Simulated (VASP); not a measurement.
# H₂O₂: constrained molecular dynamics, by held coordinates

H₂O₂, molecule in box, 4 atoms in the cell. PBE, constrained or biased molecular dynamics; PAW potentials O, H (PBE set).

| Held coordinates | MD steps done | Largest error of a constraint | Time (s) |
|---|---|---|---|
| R 1 3 | 40 | 0.00000400 | 54 |
| R 1 2 | 40 | 0.00000490 | 52 |
| A 3 1 2 | 40 | 0.00000490 | 52 |
| M 1 3 2 | 40 | 0.00000490 | 56 |
| P 1 3 1 2 | 40 | 0.00000500 | 53 |
| W 1 3 1.16 9 14 | 40 | 0.00000470 | 62 |
| cX 1 | 40 | 0.00000500 | 64 |
| X 3 | 40 | 0.00000490 | 61 |
| T 3 1 2 4 | 40 | 0.00000490 | 59 |
| difference of two bonds | 40 | 0.00000500 | 56 |
| norm of two bonds | 40 | 0.00000500 | 58 |
| coordination number | 40 | 0.00000500 | 54 |

Limits: the run is only 0.04 ps long, so its averages are rough.

## Input of the first row

INCAR:
```
PREC = Normal ; EDIFF = 1E-5
LREAL = F ; ALGO = Normal
NELMIN = 4 ; ISYM = 0
LWAVE = F ; LCHARG = F
IBRION = 0 ; ISIF = 2
TEBEG = 400 ; POTIM = 1.0
RANDOM_SEED = 942074 0 0 ; ENCUT = 400
ISMEAR = 0 ; SIGMA = 0.02
MDALGO = 2 ; SMASS = 0
LBLUEOUT = T ; NSW = 40
```

KPOINTS:
```
k-points
0
Gamma
  1 1 1
```

ICONST:
```
R 1 3 0
R 1 2 7
A 3 1 2 7
M 1 3 2 7
P 1 3 1 2 7
W 1 3 1.16 9 14 7
cX 1 7
X 3 7
T 3 1 2 4 7
```

POSCAR:
```
HO
1.0
    7.0000000000      0.0000000000      0.0000000000
    0.0000000000      8.5000000000      0.0000000000
    0.0000000000      0.0000000000      7.5000000000
O H
2 2
Direct
    0.4472214300      0.4402941100      0.5199133300
    0.5236642900      0.5943529400      0.5434199900
    0.5433928600      0.3772470600      0.5781533300
    0.5527785700      0.6227529400      0.4218466700
```

Commands:
```
cat potpaw_PBE.64/O/POTCAR potpaw_PBE.64/H/POTCAR > POTCAR
mpirun -np 1 vasp_gam > vasp.out
```

ICONST of row 12:
```
R 1 3 0
R 1 2 0
D 1.3 1.3 0
```

VASP 6.6.1 took 54 s on 1 core (Intel Xeon Platinum 8488C (Sapphire Rapids)), a shared host.
